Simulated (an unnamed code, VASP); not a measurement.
# Ta2O5 in two plane-wave programs, part 2 of 2

Wanted: the spread between two codes on one cell, functional and k mesh. Of the first pair: The structure shown is frame 462 of the unnamed code's trajectory.

VASP 6.6.1 and the unnamed code.

So far. Step 6 (VASP: single point, PBE, pair 2): The run ends at a pressure of 2.58 GPa, with forces up to 4.4 eV/Å.

### 7. Side by side

What differs besides the data sets and the points named for the pairs above, as far as they apply: the data sets hold 784 valence electrons in the unnamed code (on its default PAW (the set named soft_2) files) and 728 in VASP. Total energies have different zeros and are not compared.

Forces on 10 of the 98 atoms, those with the largest forces and the largest differences (eV/Å; atoms numbered as in POSCAR):

```
atom         unnamed x, y, z            VASP x, y, z
 O11     0.807, 0.087, 2.317     0.804, 0.140, 2.429
 O27   -3.383, -1.907, 1.962   -3.489, -1.911, 1.988
 O53     0.774, 0.361, 0.724     0.771, 0.433, 0.915
 O55  -0.213, -0.867, -0.390  -0.122, -1.046, -0.451
Ta73   -0.833, -1.639, 1.399   -0.863, -1.733, 1.349
Ta76   -1.952, 1.236, -1.293   -1.886, 1.120, -1.258
Ta79  -2.098, -0.304, -0.801  -2.147, -0.263, -0.881
Ta88    0.480, 1.225, -1.818    0.476, 1.300, -1.906
Ta89     0.478, 1.988, 0.278     0.302, 2.095, 0.251
Ta96  -1.097, -2.205, -0.333  -1.023, -2.153, -0.222
```

The forces differ by 61 meV/Å r.m.s., which is 7.8 % of the r.m.s. force of 0.790 eV/Å (both taken over all components).

### 8. The unnamed code: dynamics, PBE

One frame of this run of dynamics is then solved in both programs, so the motion causes no difference.

The structure compared here is frame 1080 of the unnamed code's trajectory.

This is the run of step 2 again, met here at its other cell.

### 9. VASP: single point, PBE, pair 3

The same cell, functional, mesh and smearing now go to VASP, with its own data sets.

Input file INCAR:

```
SYSTEM = Ta2O5
PREC = Accurate
ENCUT = 520
EDIFF = 1E-06
NELM = 120
ISMEAR = -1
SIGMA = 0.05
LREAL = Auto
ALGO = Normal
GGA = PE
NBANDS = 432
LASPH = .TRUE.
LORBIT = 11
LWAVE = .FALSE.
LCHARG = .FALSE.
ISIF = 2
GGA_COMPAT = .FALSE.
EFERMI = MIDGAP
NCORE = 2
```

Input file POSCAR:

```
Ta2O5
1.0
   11.1116000000      0.0000000000      0.0000000000
    0.0000000000     11.1116000000      0.0000000000
    0.0000000000      0.0000000000     11.1116000000
O Ta
70 28
Direct
    0.1618128802      0.9643975665      0.2471291263
    0.4537600346      0.8875409482      0.4315310126
    0.0278987725      0.4583498326      0.2523488966
    0.2567587026      0.7610065157      0.0178192160
    0.9882105187      0.7151985313      0.5346664747
    0.0445480399      0.6890996796      0.0276287843
    0.1399438425      0.4683393931      0.6244825228
    0.9311890277      0.0443680478      0.1060153353
    0.4923683358      0.5396162569      0.3283955506
    0.5550955758      0.2961769682      0.2617984809
    0.6306022535      0.9768170201      0.5697649303
    0.4357608265      0.7072788797      0.5892940711
    0.2006011735      0.7205082976      0.6426617229
    0.6323121783      0.0645271608      0.3256956694
    0.5920839483      0.7204183016      0.3958925807
    0.5935238849      0.2002411894      0.6585010260
    0.9399186436      0.3252456892      0.5105475359
    0.7083588322      0.3105763346      0.4593397890
    0.6767702221      0.5527556788      0.5757046690
    0.2265200331      0.3022966989      0.8910507938
    0.1900716368      0.4793189100      0.0886460996
    0.3319953922      0.0163792793      0.5854242413
    0.6028834731      0.8532524569      0.2323697757
    0.1254544800      0.9199395227      0.8798012887
    0.3135462040      0.2887072969      0.1235645632
    0.1069152957      0.1878217358      0.3680838043
    0.4116418878      0.0082256381      0.2274199935
    0.1229345909      0.5541956154      0.8354332409
    0.4788689298      0.3508045646      0.9465783506
    0.8054645596      0.3653839231      0.2099607617
[... 62 atom lines left out ...]
    0.8744015263      0.6926995212      0.0381943194
    0.8668418590      0.5130674250      0.2761978473
    0.5043378091      0.5373663559      0.9112099068
    0.1850318586      0.6045933979      0.9775369884
    0.8231937795      0.1272544008      0.0008459628
    0.2951870118      0.8982504770      0.9213794593
```

Input file KPOINTS:

```
Automatic mesh
0
Gamma
1 1 1
0 0 0
```

Potentials, in the order of the species: O and Ta_pv (PBE family, release 64).

Run with:

```sh
mpirun -np 8 vasp_gam
```

Log:

```text
[... set-up lines as in an earlier step ...]
 entering main loop
       N       E                     dE             d eps       ncg     rms          rms(c)
DAV:   1     0.932454769608E+04    0.93245E+04   -0.46040E+05   872   0.180E+03
DAV:   2    -0.108995025916E+03   -0.94335E+04   -0.90627E+04  1000   0.528E+02
DAV:   3    -0.111958997770E+04   -0.10106E+04   -0.10024E+04   952   0.169E+02
DAV:   4    -0.115002308660E+04   -0.30433E+02   -0.30262E+02  1008   0.306E+01
[...]
DAV:  17    -0.941075392066E+03    0.19782E-05   -0.22131E-05  1088   0.100E-02    0.677E-03
DAV:  18    -0.941075390836E+03    0.12292E-05   -0.47904E-06   888   0.427E-03    0.366E-03
DAV:  19    -0.941075391074E+03   -0.23801E-06   -0.13197E-06   560   0.267E-03
   1 F= -.94107539E+03 E0= -.94107539E+03  d E =-.765301E-12
```

OUTCAR, selected parts (step 9):

```text
  FREE ENERGIE OF THE ION-ELECTRON SYSTEM (eV)
  ---------------------------------------------------
  free  energy   TOTEN  =      -941.0753910744 eV

  energy  without entropy=     -941.0753910744  energy(sigma->0) =     -941.07539107

[... 1 part as in an earlier step ...]
```

The run ends at a pressure of 2.88 GPa, with forces up to 2.9 eV/Å.

### 10. Side by side

What differs besides the data sets and the points named for the pairs above, as far as they apply: the data sets hold 784 valence electrons in the unnamed code (on its default PAW (the set named soft_2) files) and 728 in VASP. Total energies have different zeros and are not compared.

Forces on 9 of the 98 atoms, those with the largest forces and the largest differences (eV/Å; atoms numbered as in POSCAR):

```
atom         unnamed x, y, z            VASP x, y, z
  O2    -2.034, 0.338, 0.593    -2.073, 0.337, 0.631
 O16   0.079, -1.649, -1.626   0.129, -1.673, -1.687
 O33  -1.093, -2.403, -0.548  -1.194, -2.559, -0.442
 O39    -1.991, 0.707, 0.091    -2.205, 0.764, 0.055
 O52   -1.058, 0.445, -1.317   -1.161, 0.618, -1.457
Ta75    0.765, -2.119, 0.127    0.859, -2.244, 0.070
Ta77     0.571, 1.938, 0.183     0.586, 2.042, 0.157
Ta85     0.420, 1.794, 0.931     0.407, 1.924, 0.929
Ta95    1.675, -0.527, 0.074    1.881, -0.598, 0.122
```

The forces differ by 68 meV/Å r.m.s., which is 10.1 % of the r.m.s. force of 0.676 eV/Å (both taken over all components).

### 11. Outcome

* r.m.s. force difference (single point, PBE, pair 1): 9.0 % of the r.m.s. force
* r.m.s. force difference (single point, PBE, pair 2): 7.8 % of the r.m.s. force
* r.m.s. force difference (single point, PBE, pair 3): 10 % of the r.m.s. force

The r.m.s. force difference is 10 % of the r.m.s. force (single point, PBE, pair 3), beyond the 3 % picked in this series as the mark of a large difference. The data sets hold unlike numbers of valence electrons (784 in the unnamed code and 728 in VASP), so part of the differences may come from the potentials. What causes the difference of the single point, PBE, pair 1 pair stays open here. What causes the difference of the single point, PBE, pair 2 pair stays open here. What causes the difference of the single point, PBE, pair 3 pair stays open here. Such differences can come from data sets, numerical settings and the points named under the comparisons, not from the functional's error against experiment.

[Lines on the potential files, build, host, timing and source positions are cut from VASP's logs without a mark.]

[Logs are printed without paths, hosts, clocks, repeated set-up lines and the standing remarks that a program may print on its own settings, such as how far it seeks lower states.]

[Hosts, paths, dates, database ids (printed as entryN), source tags and the programs' standing remarks are cut or masked in the printed files.]

[VASP runs that did not converge can be left out without a line of their own.]
